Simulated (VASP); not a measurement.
# IrRh2 (P-3m1) in VASP: notebook

Aim: see how the results for IrRh2 move with the level of theory and the settings. Levels: LDA, PBE. Tasks: single point.

All numbers are computed with VASP 6.6.1; they aren't measurements. Logs are shortened: lines on timing, memory, paths and dates and some standing lists are left out, and cuts for length are marked.

## Step 1: The cell of the first run

Symmetry: P-3m1, No. 164, trigonal system. The conventional cell has a = 2.733 Å, b = 2.733 Å, c = 13.220 Å, α = 90.00°, β = 90.00°, γ = 120.00°. Ir (site symmetry 3m) has 3 Rh at 2.72 Å and 9 Ir at 2.72 to 2.73 Å within 3.6 Å. Within 3.6 Å of Rh (site symmetry 3m) lie 9 Rh at 2.71 to 2.73 Å and 3 Ir at 2.72 Å. Within 3.6 Å of Rh (site symmetry 3m) lie 12 Rh at 2.69 to 2.73 Å.

## Step 2: Single point, LDA

INCAR reads:

```
PREC = Accurate
ENCUT = 500
EDIFF = 1E-6
ISMEAR = 0
SIGMA = 0.1
LREAL = F
LASPH = T
NELM = 120
ALGO = Normal
ISIF = 2
LWAVE = F
LCHARG = F
NBANDS = 48
GGA_COMPAT = F
```

KPOINTS reads:

```
regular mesh
0
Gamma
  18 18 4
```

POSCAR reads:

```
IrRh2
1.0
    2.7334276569      0.0000000000      0.0000000000
   -1.3667138284      2.3672177903      0.0000000000
    0.0000000000      0.0000000000     13.2198980718
Ir Rh
2 4
Direct
    0.3333333333      0.6666666667      0.4163975397
    0.6666666667      0.3333333333      0.5836024603
    0.3333333333      0.6666666667      0.7507334083
    0.3333333333      0.6666666667      0.0826126458
    0.6666666667      0.3333333333      0.9173873542
    0.6666666667      0.3333333333      0.2492665917
```

Potentials or basis: VASP PAW LDA potentials, release 64 (Ir, Rh_pv).

On the command line:

```bash
cat potpaw_LDA.64/Ir/POTCAR potpaw_LDA.64/Rh_pv/POTCAR > POTCAR
mpirun -np 1 vasp_std > vasp.out
```

OUTCAR:

```text
PREC = Accurate
   ENCUT = 500
   EDIFF = 1E-6
   ISMEAR = 0
   LREAL = F
   LASPH = T
   NELM = 120
   ISIF = 2

 ion  position               nearest neighbor table
   1  0.333  0.667  0.416-   6 2.72   6 2.72   6 2.72   2 2.72   2 2.72   2 2.72
   2  0.667  0.333  0.584-   3 2.72   3 2.72   3 2.72   1 2.72   1 2.72   1 2.72
   3  0.333  0.667  0.751-   5 2.71   5 2.71   5 2.71   2 2.72   2 2.72   2 2.72
   4  0.333  0.667  0.083-   5 2.69   5 2.69   5 2.69   6 2.71   6 2.71   6 2.71
   5  0.667  0.333  0.917-   4 2.69   4 2.69   4 2.69   3 2.71   3 2.71   3 2.71
   6  0.667  0.333  0.249-   4 2.71   4 2.71   4 2.71   1 2.72   1 2.72   1 2.72

  LATTYP: Found a hexagonal cell.
 ALAT       =     2.7334276569
 C/A-ratio  =     4.8363811782

  Lattice vectors:

 A1 = (   2.7334276569,   0.0000000000,   0.0000000000)
 A2 = (  -1.3667138284,   2.3672177903,   0.0000000000)
 A3 = (   0.0000000000,   0.0000000000,  13.2198980718)

Analysis of symmetry for initial positions (statically):
=====================================================================
 Subroutine PRICEL returns:
 Original cell was already a primitive cell.

 Routine SETGRP: Setting up the symmetry group for a
 hexagonal supercell.

 Subroutine GETGRP returns: Found 12 space group operations
 (whereof 12 operations were pure point group operations)
 out of a pool of 24 trial point group operations.

The static configuration has the point symmetry D_3d.

Analysis of symmetry for dynamics (positions and initial velocities):
=====================================================================
 Subroutine PRICEL returns:
 Original cell was already a primitive cell.

 Routine SETGRP: Setting up the symmetry group for a
 hexagonal supercell.

 Subroutine GETGRP returns: Found 12 space group operations
 (whereof 12 operations were pure point group operations)
 out of a pool of 24 trial point group operations.

The dynamic configuration has the point symmetry D_3d.

 Subroutine INISYM returns: Found 12 space group operations
 (whereof 12 operations are pure point group operations),
 and found     1 'primitive' translations

----------------------------------------------------------------------------------------

                                     Primitive cell

  volume of cell :      85.5409

  direct lattice vectors                    reciprocal lattice vectors
     2.733427657  0.000000000  0.000000000     0.365841034  0.211218419  0.000000000
    -1.366713828  2.367217790  0.000000000     0.000000000  0.422436839  0.000000000
     0.000000000  0.000000000 13.219898072     0.000000000  0.000000000  0.075643548

  length of vectors
     2.733427657  2.733427657 13.219898072     0.422436839  0.422436839  0.075643548

  position of ions in fractional coordinates (direct lattice)
     0.333333333  0.666666667  0.416397540
     0.666666667  0.333333333  0.583602460
     0.333333333  0.666666667  0.750733408
     0.333333333  0.666666667  0.082612646
     0.666666667  0.333333333  0.917387354
     0.666666667  0.333333333  0.249266592

  ion indices of the primitive-cell ions
   primitive index   ion index
                 1           1
                 2           2
                 3           3
                 4           4
                 5           5
                 6           6

----------------------------------------------------------------------------------------

 KPOINTS: regular mesh

Automatic generation of k-mesh.
 Grid dimensions read from file:
 generate k-points for:   18   18    4

 Generating k-lattice:

  Cartesian coordinates                     Fractional coordinates (reciprocal lattice)
     0.020324502  0.011734357  0.000000000     0.055555556 -0.000000000  0.000000000
     0.000000000  0.023468713  0.000000000     0.000000000  0.055555556  0.000000000
     0.000000000  0.000000000  0.018910887     0.000000000  0.000000000  0.250000000

  Length of vectors
     0.023468713  0.023468713  0.018910887

  Shift w.r.t. Gamma in fractional coordinates (k-lattice)
     0.000000000  0.000000000  0.000000000

 Subroutine IBZKPT returns following result:
 ===========================================

 Found    138 irreducible k-points:

 Following reciprocal coordinates:
            Coordinates               Weight
  0.000000  0.000000  0.000000      1.000000
  0.055556  0.000000  0.000000      6.000000
  0.111111  0.000000  0.000000      6.000000
  0.166667  0.000000  0.000000      6.000000
  0.222222 -0.000000  0.000000      6.000000
  0.277778  0.000000  0.000000      6.000000
[... 16 lines left out ...]
  0.333333  0.111111  0.000000     12.000000
  0.388889  0.111111  0.000000     12.000000
 [... further k-points ...]
   k-points           NKPTS =    138   k-points in BZ     NKDIM =    138   number of bands    NBANDS=     48
   number of dos      NEDOS =    301   number of ions     NIONS =      6
   total plane-waves  NPLWV =  38400
   dimension x,y,z NGX =    20 NGY =   20 NGZ =   96
   dimension x,y,z NGXF=    40 NGYF=   40 NGZF=  192
   ions per type =               2   4
   NGX,Y,Z   is equivalent  to a cutoff of  12.16, 12.16, 12.07 a.u.
   NGXF,Y,Z  is equivalent  to a cutoff of  24.33, 24.33, 24.14 a.u.
 SYSTEM =  unknown system
   PREC   = accura    normal or accurate (medium, high low for compatibility)
   ISTART =      0    job   : 0-new  1-cont  2-samecut
   ICHARG =      2    charge: 1-file 2-atom 10-const
   ISPIN  =      1    spin polarized calculation?
   LNONCOLLINEAR =      F non collinear calculations
   LSORBIT =      F    spin-orbit coupling
   LASPH  =      T    aspherical Exc in radial PAW
   ENCUT  =  500.0 eV  36.75 Ry    6.06 a.u.   4.98  4.98 24.10*2*pi/ulx,y,z
   NELM   =    120;   NELMIN=  2; NELMDL= -5     # of ELM steps
   EDIFF  = 0.1E-05   stopping-criterion for ELM
   LREAL  =      F    real-space projection
   EDIFFG = 0.1E-04   stopping-criterion for IOM
   NSW    =      0    number of steps for IOM
   IBRION =     -1    ionic relax: 0-MD 1-quasi-New 2-CG
   NFREE  =      0    steps in history (QN), initial steepest desc. (CG)
   ISIF   =      2    stress and relaxation
   ISYM   =      2    0-nonsym 1-usesym 2-fastsym
   POTIM  = 0.5000    time-step for ionic-motion
   TEBEG  =    0.0;   TEEND  =   0.0 temperature during run
   PSTRESS=    0.0 pullay stress
   NELECT =      78.0000    total number of electrons
   NUPDOWN=      -1.0000    fix difference up-down
   EMIN   =  10.00;   EMAX   =-10.00  energy-range for DOS
   EFERMI =   0.00;   METHOD = LEGACY
   ISMEAR =     0;   SIGMA  =   0.10  broadening in eV -4-tet -1-fermi 0-gaus
   EFERMI_NEDOS =   21; number of points for ismear=-14 and -15
   IALGO  =     38    algorithm
   IMIX   =      4    mixing-type and parameters
     AMIX     =   0.40;   BMIX     =  1.00
     AMIX_MAG =   1.60;   BMIX_MAG =  1.00
  volume/ion in A,a.u.               =      14.26        96.21
  Fermi-wavevector in a.u.,A,eV,Ry     =   1.587505  2.999949 34.289017  2.520172
  Thomas-Fermi vector in A             =   2.686652
   LORBIT       =      0    0 simple, 1 ext, 2 COOP (PROOUT), +10 PAW based schemes
   GGA     = CA    functional components
   LHFCALC =     F    Hartree Fock is set to
   AEXX    =    0.0000 exact exchange contribution
   IVDW    =     0    specifies the selected vdW correction
   LEPSILON=     F    determine dielectric tensor
   LRPA    =     F    only Hartree local field effects (RPA)
 non-spin polarized calculation
 Gauss-broadening in eV      SIGMA  =   0.10
  energy-cutoff  :      500.00
  volume of cell :       85.54
 maximum number of plane-waves:      2223
   NGX =  9   NGY =  9   NGZ = 49

 number of electron      78.0000025 magnetization

 Free energy of the ion-electron system (eV)
  ---------------------------------------------------
  ext. energy  EPLUGINS =         0.00000000
  ---------------------------------------------------
  free energy    TOTEN  =       -54.93711616 eV

  energy without entropy =      -54.89491624  energy(sigma->0) =      -54.91601620

 E-fermi :  10.8477     XC(G=0): -14.1141

 val. band max:       10.8466371197   @ k =   0.3889   0.1667   0.0000
 cond. band min:      10.8533148069   @ k =   0.2222  -0.0000   0.0000
 fundamental gap:      0.0066776872
 Fermi energy:        10.8476550701

 k-point     1 :       0.0000    0.0000    0.0000
  band No.  band energies     occupation
      1     -36.0015      2.00000
      2     -35.8520      2.00000
      3     -35.6442      2.00000
      4     -35.4502      2.00000
      5     -35.4502      2.00000
      6     -35.4422      2.00000
[... 40 lines left out ...]
     47      11.0867      0.00072
     48      11.1920      0.00000

 k-point     2 :       0.0556    0.0000    0.0000
  band No.  band energies     occupation
      1     -35.9962      2.00000
      2     -35.8500      2.00000
      3     -35.6465      2.00000
      4     -35.4678      2.00000
      5     -35.4553      2.00000
      6     -35.4545      2.00000
[... 40 lines left out ...]
     47      11.1346      0.00005
     48      12.2785      0.00000

 k-point     3 :       0.1111    0.0000    0.0000
  band No.  band energies     occupation
      1     -35.9808      2.00000
      2     -35.8447      2.00000
      3     -35.6548      2.00000
      4     -35.5125      2.00000
      5     -35.4923      2.00000
      6     -35.4695      2.00000
[... 40 lines left out ...]
     47      11.6317      0.00000
     48      13.5322      0.00000

 k-point     4 :       0.1667    0.0000    0.0000
  band No.  band energies     occupation
      1     -35.9568      2.00000
      2     -35.8386      2.00000
      3     -35.6748      2.00000
      4     -35.5781      2.00000
      5     -35.5471      2.00000
      6     -35.5197      2.00000
[... 958 lines left out ...]
     47      14.3513      0.00000
     48      18.8444      0.00000

 k-point    23 :       0.3333    0.1111    0.0000
  band No.  band energies     occupation
      1     -35.9224      2.00000
      2     -35.9077      2.00000
      3     -35.8746      2.00000
      4     -35.8219      2.00000
      5     -35.7487      2.00000
      6     -35.6610      2.00000
[... 40 lines left out ...]
     47      14.9510      0.00000
     48      18.5255      0.00000

 k-point    24 :       0.3889    0.1111    0.0000
  band No.  band energies     occupation
      1     -35.9501      2.00000
      2     -35.9339      2.00000
      3     -35.9100      2.00000
      4     -35.8459      2.00000
      5     -35.7304      2.00000
      6     -35.6663      2.00000
[... 40 lines left out ...]
     47      15.2864      0.00000
     48      16.8338      0.00000

 [... further k-points ...]

------------------------ aborting loop because EDIFF is reached ----------------------------------------

  FORCE on cell =-STRESS in cart. coord.  units (eV):
  Direction    XX          YY          ZZ          XY          YZ          ZX
  --------------------------------------------------------------------------------------
  -------------------------------------------------------------------------------------
  Total       -8.0678229     -8.0678229     -8.2268298     -0.0000000      0.0000000     -0.0000000
  in kB     -151.1099388   -151.1099388   -154.0881314     -0.0000000      0.0000000     -0.0000000
  external PRESSURE =    -152.1026697 kB  Pullay stress =       0.0000000 kB

 VOLUME and BASIS-vectors are now :
 -----------------------------------------------------------------------------
  energy-cutoff  :      500.00
  volume of cell :       85.54
      direct lattice vectors                 reciprocal lattice vectors
     2.733427657  0.000000000  0.000000000     0.365841034  0.211218419  0.000000000
    -1.366713828  2.367217790  0.000000000     0.000000000  0.422436839  0.000000000
     0.000000000  0.000000000 13.219898072     0.000000000  0.000000000  0.075643548

 POSITION                                       TOTAL-FORCE (eV/Angst)
 -----------------------------------------------------------------------------------
     -0.00000      1.57815      5.50473         0.000000      0.000000     -0.029166
      1.36671      0.78907      7.71517         0.000000     -0.000000      0.029166
     -0.00000      1.57815      9.92462        -0.000000      0.000000      0.011103
     -0.00000      1.57815      1.09213        -0.000000      0.000000     -0.007936
      1.36671      0.78907     12.12777         0.000000     -0.000000      0.007936
      1.36671      0.78907      3.29528         0.000000      0.000000     -0.011103
 -----------------------------------------------------------------------------------
    total drift:                                0.000000     -0.000000      0.000000

  FREE ENERGIE OF THE ION-ELECTRON SYSTEM (eV)
  ---------------------------------------------------
  free  energy   TOTEN  =       -54.9371161590 eV

  energy  without entropy=      -54.8949162446  energy(sigma->0) =      -54.91601620
```

Wall time 16 min (1 thread of Oxide Virtual Turin-like, shared host); peak memory 0.44 GiB.

Results:

- Free energy: -54.9371 eV
- Pressure: -15.2 GPa
- Largest force: 0.029 eV/Å
- Band gap on the k mesh: zero (bands 39 and 40 overlap by 2.26 eV)

Forces on the atoms (eV/Å):
```
Ir   0.000  0.000 -0.029
Ir   0.000  0.000  0.029
Rh   0.000  0.000  0.011
Rh   0.000  0.000 -0.008
Rh   0.000  0.000  0.008
Rh   0.000  0.000 -0.011
```

Stress tensor (GPa, compression positive):
```
-15.11   0.00   0.00
  0.00 -15.11   0.00
  0.00   0.00 -15.41
```

Caveat: the cell stands under tension; spin-orbit coupling is left out, which moves the levels of the heavy elements.

(Continued in part 2 of 2.)
